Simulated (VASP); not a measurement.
Data:

```xyz
3
Lattice="0.0000 2.1142 2.1142 2.1142 0.0000 2.1142 2.1142 2.1142 0.0000" Properties=species:S:1:pos:R:3 pbc="T T T"
Be     1.0571     1.0571     1.0571
Be     3.1714     3.1714     3.1714
C      4.2285     4.2285     4.2285
```

The numbers are results of AM05 GGA, VASP's PBE PAW potentials (set 64) (plane waves; VASP), not measurements. Settings: 520 eV cut-off, 9×9×9 Γ-centred mesh, Gaussian smearing of 0.050 eV, potentials Be C.

Question: Give the stress tensor in GPa (positive for a compressed cell).

Answer: 
```
13.85   0.00   0.00
 0.00  13.85   0.00
 0.00   0.00  13.85
```
The pressure is its mean diagonal, 13.85 GPa.

The compound is Be2C in the antifluorite structure. This cell is one point of a volume scan, at 0.94 of the reference volume.
